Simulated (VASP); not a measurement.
Method: PBE GGA, VASP's PBE PAW potentials (set 64) (plane waves; VASP).

VASP ran on this input.

File POSCAR:
```
Ir16
1.0
  5.4755939291   0.0000000000   0.0000000000
  0.0000000000   5.4755939291   0.0000000000
  0.0000000000   0.0000000000  19.9237900997
Ir
16
Cartesian
  1.3688984823   1.3688984823   7.0580225666
  4.1066954468   1.3688984823   7.0580225666
  1.3688984823   4.1066954468   7.0580225666
  4.1066954468   4.1066954468   7.0580225666
  0.0000000000   0.0000000000   8.9939375554
  2.7377969646   0.0000000000   8.9939375554
  0.0000000000   2.7377969646   8.9939375554
  2.7377969646   2.7377969646   8.9939375554
  1.3688984823   1.3688984823  10.9298525443
  4.1066954468   1.3688984823  10.9298525443
  1.3688984823   4.1066954468  10.9298525443
  4.1066954468   4.1066954468  10.9298525443
  0.0000000000   0.0000000000  12.8657675331
  2.7377969646   0.0000000000  12.8657675331
  0.0000000000   2.7377969646  12.8657675331
  2.7377969646   2.7377969646  12.8657675331
```

### INCAR
```
IBRION  =  2
LMAXMIX  =  6
SIGMA  =  0.1   ! width (eV)
ENCUT  =  400
EDIFF  =  1E-5   ! SCF stop (eV)
LCHARG  =  F
LWAVE  =  T
PREC  =  Normal
NSW  =  50
LASPH  =  T   ! aspherical one-centre terms
DIPOL  =  0.5 0.5 0.5
ALGO  =  Normal
ISMEAR  =  1   ! Methfessel-Paxton
LREAL  =  F
ISIF  =  2   ! forces and stress, cell fixed
IDIPOL  =  3
NELMIN  =  4
NELM  =  100
EDIFFG  =  -0.03   ! ionic stop
GGA  =  PE
LDIPOL  =  T
SYSTEM  =  Ir16
```

**KPOINTS**
```
Regular mesh
0
Gamma
5 5 1
```

POTCAR, in this order: Ir (PBE.64 set). Program: vasp_std.

What VASP printed:

### OSZICAR
```
       N       E                     dE             d eps       ncg     rms          rms(c)
DAV:   1     0.120859484209E+04    0.12086E+04   -0.51418E+04  1032   0.119E+03
DAV:   2    -0.482786934291E+01   -0.12134E+04   -0.11326E+04  1062   0.409E+02
DAV:   3    -0.128350475232E+03   -0.12352E+03   -0.11413E+03  1360   0.114E+02
DAV:   4    -0.138634544555E+03   -0.10284E+02   -0.95888E+01  1592   0.305E+01
DAV:   5    -0.139142967092E+03   -0.50842E+00   -0.48944E+00  1488   0.559E+00    0.477E+01
DAV:   6    -0.133911628910E+03    0.52313E+01   -0.31488E+01  1624   0.300E+01    0.288E+01
DAV:   7    -0.163668071047E+03   -0.29756E+02   -0.15750E+02  1792   0.780E+01    0.430E+01
DAV:   8    -0.131447147171E+03    0.32221E+02   -0.45133E+01  1896   0.476E+01    0.133E+01
DAV:   9    -0.130373994562E+03    0.10732E+01   -0.13200E+01  1704   0.187E+01    0.454E+00
DAV:  10    -0.130399355817E+03   -0.25361E-01   -0.96020E-01  1346   0.479E+00    0.272E+00
DAV:  11    -0.130348808680E+03    0.50547E-01   -0.24749E-01  1728   0.292E+00    0.986E-01
DAV:  12    -0.130342344796E+03    0.64639E-02   -0.39240E-02  1266   0.798E-01    0.542E-01
DAV:  13    -0.130340138927E+03    0.22059E-02   -0.38656E-03  1648   0.255E-01    0.283E-01
DAV:  14    -0.130339387433E+03    0.75149E-03   -0.18833E-03  1608   0.198E-01    0.855E-02
DAV:  15    -0.130339411087E+03   -0.23654E-04   -0.12780E-04  1346   0.510E-02    0.809E-02
DAV:  16    -0.130339420898E+03   -0.98113E-05   -0.18037E-04  1552   0.634E-02    0.240E-02
DAV:  17    -0.130339451085E+03   -0.30187E-04   -0.38999E-05  1062   0.207E-02    0.231E-02
DAV:  18    -0.130339480430E+03   -0.29344E-04   -0.85850E-06   736   0.174E-02    0.112E-02
DAV:  19    -0.130339514871E+03   -0.34441E-04   -0.12863E-05   798   0.188E-02    0.149E-02
DAV:  20    -0.130339522752E+03   -0.78809E-05   -0.48785E-06   628   0.172E-02
   1 F= -.13033952E+03 E0= -.13034098E+03  d E =-.130340E+03
       N       E                     dE             d eps       ncg     rms          rms(c)
DAV:   1    -0.130488050554E+03   -0.14854E+00   -0.81914E+01  1032   0.254E+01    0.151E+00
DAV:   2    -0.130639384306E+03   -0.15133E+00   -0.16148E+00  1524   0.564E+00    0.237E+00
DAV:   3    -0.130619975649E+03    0.19409E-01   -0.96859E-02  1690   0.220E+00    0.163E+00
DAV:   4    -0.130618309208E+03    0.16664E-02   -0.15333E-02  1694   0.879E-01    0.155E+00
DAV:   5    -0.130610340712E+03    0.79685E-02   -0.46026E-02  1544   0.101E+00    0.274E-01
DAV:   6    -0.130609784051E+03    0.55666E-03   -0.37933E-03  1608   0.514E-01    0.174E-01
DAV:   7    -0.130609671811E+03    0.11224E-03   -0.10203E-03  1286   0.127E-01    0.761E-02
DAV:   8    -0.130609662878E+03    0.89331E-05   -0.79272E-05  1440   0.549E-02
   2 F= -.13060966E+03 E0= -.13060502E+03  d E =-.270140E+00
       N       E                     dE             d eps       ncg     rms          rms(c)
DAV:   1    -0.130608410975E+03    0.12608E-02   -0.30891E+01  1032   0.155E+01    0.848E-01
DAV:   2    -0.130657010433E+03   -0.48599E-01   -0.54419E-01  1476   0.317E+00    0.130E+00
DAV:   3    -0.130654694479E+03    0.23160E-02   -0.18247E-02  1650   0.684E-01    0.112E+00
DAV:   4    -0.130654889772E+03   -0.19529E-03   -0.18352E-03  1674   0.290E-01    0.109E+00
DAV:   5    -0.130651364024E+03    0.35257E-02   -0.15657E-02  1590   0.598E-01    0.209E-01
DAV:   6    -0.130650944010E+03    0.42001E-03   -0.24857E-03  1666   0.365E-01    0.115E-01
DAV:   7    -0.130651004195E+03   -0.60185E-04   -0.34095E-04  1302   0.103E-01    0.286E-02
DAV:   8    -0.130650999838E+03    0.43573E-05   -0.27351E-05   870   0.215E-02
   3 F= -.13065100E+03 E0= -.13065162E+03  d E =-.311477E+00
       N       E                     dE             d eps       ncg     rms          rms(c)
DAV:   1    -0.130651252258E+03   -0.24806E-03   -0.95318E-01  1032   0.272E+00    0.158E-01
DAV:   2    -0.130652679058E+03   -0.14268E-02   -0.15481E-02  1484   0.532E-01    0.213E-01
DAV:   3    -0.130652664470E+03    0.14588E-04   -0.34595E-04  1538   0.697E-02    0.200E-01
DAV:   4    -0.130652664899E+03   -0.42853E-06   -0.11065E-05   720   0.119E-02
   4 F= -.13065266E+03 E0= -.13065243E+03  d E =-.313142E+00
       N       E                     dE             d eps       ncg     rms          rms(c)
DAV:   1    -0.130664607830E+03   -0.11943E-01   -0.53790E+00  1032   0.644E+00    0.319E-01
DAV:   2    -0.130677889111E+03   -0.13281E-01   -0.10826E-01  1570   0.187E+00    0.657E-01
DAV:   3    -0.130671678806E+03    0.62103E-02   -0.17170E-02  1682   0.998E-01    0.359E-01
DAV:   4    -0.130671551885E+03    0.12692E-03   -0.11663E-03  1242   0.137E-01    0.323E-01
DAV:   5    -0.130671186923E+03    0.36496E-03   -0.18486E-03  1628   0.204E-01    0.139E-01
DAV:   6    -0.130670907743E+03    0.27918E-03   -0.66825E-04  1708   0.182E-01    0.321E-02
DAV:   7    -0.130670913968E+03   -0.62248E-05   -0.52759E-05  1106   0.282E-02
   5 F= -.13067091E+03 E0= -.13067116E+03  d E =-.182491E-01
       N       E                     dE             d eps       ncg     rms          rms(c)
DAV:   1    -0.130668973840E+03    0.19339E-02   -0.92277E+00  1032   0.843E+00    0.456E-01
DAV:   2    -0.130685067331E+03   -0.16093E-01   -0.15286E-01  1550   0.198E+00    0.541E-01
DAV:   3    -0.130682259492E+03    0.28078E-02   -0.14349E-02  1692   0.887E-01    0.568E-01
DAV:   4    -0.130681584708E+03    0.67478E-03   -0.11400E-03  1604   0.227E-01    0.457E-01
DAV:   5    -0.130680479041E+03    0.11057E-02   -0.29754E-03  1268   0.180E-01    0.936E-02
DAV:   6    -0.130680480079E+03   -0.10378E-05   -0.41728E-04  1604   0.106E-01    0.512E-02
DAV:   7    -0.130680475745E+03    0.43341E-05   -0.12254E-05   600   0.158E-02
   6 F= -.13068048E+03 E0= -.13068093E+03  d E =-.278108E-01
```

### OUTCAR
```
------------------------ aborting loop because EDIFF is reached ----------------------------------------
  FORCE on cell =-STRESS in cart. coord.  units (eV):
  Direction    XX          YY          ZZ          XY          YZ          ZX
  --------------------------------------------------------------------------------------
  Total      -12.2345592    -12.2345592     -0.1238432      0.0000000      0.0000000      0.0000000
  in kB      -32.8144012    -32.8144012     -0.3321606      0.0000000      0.0000000      0.0000000
  external PRESSURE =     -21.9869877 kB  Pullay stress =       0.0000000 kB
  volume of cell :      597.36
      direct lattice vectors                 reciprocal lattice vectors
     5.475593929  0.000000000  0.000000000     0.182628590  0.000000000  0.000000000
     0.000000000  5.475593929  0.000000000     0.000000000  0.182628590  0.000000000
     0.000000000  0.000000000 19.923790100     0.000000000  0.000000000  0.050191254
 POSITION                                       TOTAL-FORCE (eV/Angst)
 -----------------------------------------------------------------------------------
      1.36890      1.36890      7.13664        -0.000000      0.000000      0.004343
      4.10670      1.36890      7.13664        -0.000000     -0.000000      0.004343
      1.36890      4.10670      7.13664        -0.000000     -0.000000      0.004343
      4.10670      4.10670      7.13664        -0.000000     -0.000000      0.004343
      0.00000      0.00000      8.96535        -0.000000      0.000000      0.002377
      2.73780      0.00000      8.96535         0.000000      0.000000      0.002377
      0.00000      2.73780      8.96535         0.000000     -0.000000      0.002377
      2.73780      2.73780      8.96535        -0.000000     -0.000000      0.002377
      1.36890      1.36890     10.95844         0.000000      0.000000     -0.002377
      4.10670      1.36890     10.95844        -0.000000      0.000000     -0.002377
      1.36890      4.10670     10.95844         0.000000     -0.000000     -0.002377
      4.10670      4.10670     10.95844         0.000000     -0.000000     -0.002377
      0.00000      0.00000     12.78715         0.000000      0.000000     -0.004343
      2.73780      0.00000     12.78715         0.000000      0.000000     -0.004343
      0.00000      2.73780     12.78715         0.000000      0.000000     -0.004343
      2.73780      2.73780     12.78715        -0.000000     -0.000000     -0.004343
 -----------------------------------------------------------------------------------
    total drift:                                0.000000      0.000000      0.000000
  FREE ENERGIE OF THE ION-ELECTRON SYSTEM (eV)
  ---------------------------------------------------
  free  energy   TOTEN  =      -130.6804757447 eV

  energy  without entropy=     -130.6818484995  energy(sigma->0) =     -130.68093333

 reached required accuracy - stopping structural energy minimisation
```
(Selected blocks of OUTCAR.)

**CONTCAR**
```
Ir16
   1.00000000000000
     5.4755939291000004    0.0000000000000000    0.0000000000000000
     0.0000000000000000    5.4755939291000004    0.0000000000000000
     0.0000000000000000    0.0000000000000000   19.9237900996999997
  Ir
    16
Direct
     0.2500000000000000    0.2500000000000000    0.3581967777003175
     0.7500000000000000    0.2500000000000000    0.3581967777003175
     0.2500000000000000    0.7500000000000000    0.3581967777003175
     0.7500000000000000    0.7500000000000000    0.3581967777003175
     0.0000000000000000    0.0000000000000000    0.4499819097297630
     0.5000000000000000    0.0000000000000000    0.4499819097297630
     0.0000000000000000    0.5000000000000000    0.4499819097297630
     0.5000000000000000    0.5000000000000000    0.4499819097297630
     0.2500000000000000    0.2500000000000000    0.5500180902702368
     0.7500000000000000    0.2500000000000000    0.5500180902702368
     0.2500000000000000    0.7500000000000000    0.5500180902702368
     0.7500000000000000    0.7500000000000000    0.5500180902702368
     0.0000000000000000    0.0000000000000000    0.6418032222996825
     0.5000000000000000    0.0000000000000000    0.6418032222996825
     0.0000000000000000    0.5000000000000000    0.6418032222996825
     0.5000000000000000    0.5000000000000000    0.6418032222996825
```

### OUTCAR
```
 val. band max:        0.3976658331   @ k =   0.4000   0.2000   0.0000

 cond. band min:       0.4393450059   @ k =   0.2000   0.2000   0.0000


 Fermi energy:         0.4082197147

 k-point     1 :       0.0000    0.0000    0.0000
  band No.  band energies     occupation
      1      -9.6963      2.00000
      2      -7.8934      2.00000
      3      -6.9319      2.00000
      4      -6.9319      2.00000
      5      -6.9319      2.00000
      6      -6.9319      2.00000
      7      -6.7025      2.00000
      8      -6.6925      2.00000
      9      -6.6925      2.00000
     10      -6.3679      2.00000
     11      -6.2247      2.00000
     12      -6.1325      2.00000
     13      -6.1325      2.00000
     14      -5.5864      2.00000
     15      -5.5864      2.00000
     16      -5.5864      2.00000
     17      -5.5864      2.00000
     18      -5.5232      2.00000
     19      -5.2823      2.00000
     20      -5.2823      2.00000
     21      -4.6992      2.00000
     22      -4.6992      2.00000
     23      -3.9187      2.00000
     24      -3.6661      2.00000
     25      -3.6661      2.00000
     26      -3.6661      2.00000
     27      -3.6661      2.00000
     28      -3.2875      2.00000
     29      -3.1462      2.00000
     30      -3.1462      2.00000
     31      -3.1462      2.00000
     32      -3.1462      2.00000
     33      -3.0683      2.00000
     34      -3.0683      2.00000
     35      -3.0683      2.00000
     36      -3.0683      2.00000
     37      -2.9004      2.00000
     38      -2.9004      2.00000
     39      -2.5528      2.00000
     40      -2.5528      2.00000
     41      -2.5528      2.00000
     42      -2.5528      2.00000
     43      -2.1152      2.00000
     44      -2.1152      2.00000
     45      -2.0061      2.00000
     46      -2.0061      2.00000
     47      -2.0061      2.00000
     48      -2.0061      2.00000
     49      -1.9712      2.00000
     50      -1.7142      2.00000
     51      -1.7142      2.00000
...
```

Unless said otherwise, spin-orbit coupling is left out, though it shifts the bands of the heavy elements here.

The cell is a thin slab with vacuum, built from Ir (fcc): (100) face.
